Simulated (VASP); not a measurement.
Level of theory: PBE GGA, VASP's PBE PAW potentials (set 64) (plane waves; VASP 6.6.1).

VASP input:

INCAR:
```
! general
SYSTEM   =  CrO2
PREC     =  Accurate
ENCUT    =  620   ! plane-wave cut-off (eV)
LREAL    =  .False.   ! projection in real space or not
LASPH    =  .True.   ! aspherical one-centre terms

! electronic loop
EDIFF    =  1E-6   ! SCF stop (eV)
NELM     =  100   ! most electronic steps
ALGO     =  Normal   ! blocked Davidson
LMAXMIX  =  4

! smearing
ISMEAR   =  1
SIGMA    =  0.1   ! width (eV)

! functional
GGA      =  PE

! spin
ISPIN    =  2   ! spin-polarised
MAGMOM   =  2*2.1 4*-0.1

! ions
IBRION   =  2
NSW      =  40   ! most ionic steps
ISIF     =  3
EDIFFG   =  -0.02   ! ionic stop
PSTRESS  =  450

! output
LWAVE    =  .False.
LCHARG   =  .False.
LORBIT   =  10
```

KPOINTS:
```
Automatic mesh
0
Gamma
7 7 11
0 0 0
```

**POSCAR**
```
CrO2
1
    4.2171078281    -0.0000000000     0.0000000000
   -0.0000000000     4.2171078281     0.0000000000
    0.0000000000     0.0000000000     2.8235159659
Cr O
2 4
Direct
  0.0000000000   0.0000000000   0.0000000000
  0.5000000000   0.5000000000   0.5000000000
  0.3015031965   0.3015031965   0.0000000000
  0.8015031965   0.1984968035   0.5000000000
  0.1984968035   0.8015031965   0.5000000000
  0.6984968035   0.6984968035   0.0000000000
```

POTCAR, in this order: Cr_pv O (PBE.64 set). Program: vasp_std.

**Question.** Estimate the energy per atom (σ→0), cell moment, band gap (on the k-mesh).

**Answer.** 
- energy per atom (σ→0): -8.234 eV/atom
- cell moment: 4.00 μB
- band gap (on the k-mesh): none (metal, semimetal or under 0.01 eV)

**OSZICAR**
```
...
DAV:  10    -0.494019993192E+02    0.16690E-01   -0.20246E-01  8108   0.479E+00    0.106E+00
DAV:  11    -0.494032352596E+02   -0.12359E-02   -0.12410E-02  9448   0.758E-01    0.499E-01
DAV:  12    -0.494032116738E+02    0.23586E-04   -0.12116E-03  9230   0.357E-01    0.264E-01
DAV:  13    -0.494032017071E+02    0.99667E-05   -0.32313E-04  9484   0.174E-01    0.712E-02
DAV:  14    -0.494031894199E+02    0.12287E-04   -0.69552E-05  9106   0.767E-02    0.282E-02
DAV:  15    -0.494031890942E+02    0.32561E-06   -0.12366E-05  9434   0.289E-02    0.119E-02
DAV:  16    -0.494031887490E+02    0.34526E-06   -0.15361E-06  5322   0.911E-03
   1 F= -.35299861E+02 E0= -.35299715E+02  d E =-.352999E+02  mag=     4.0000
```

The compound is CrO2 in the rutile structure. It was relaxed first under an external pressure of 45 GPa, with symmetry holding it in rutile; real CrO2 turns to the orthorhombic CaCl2 type under pressure. F and E0 in the last line of OSZICAR include the PV term, the energy per atom doesn't.
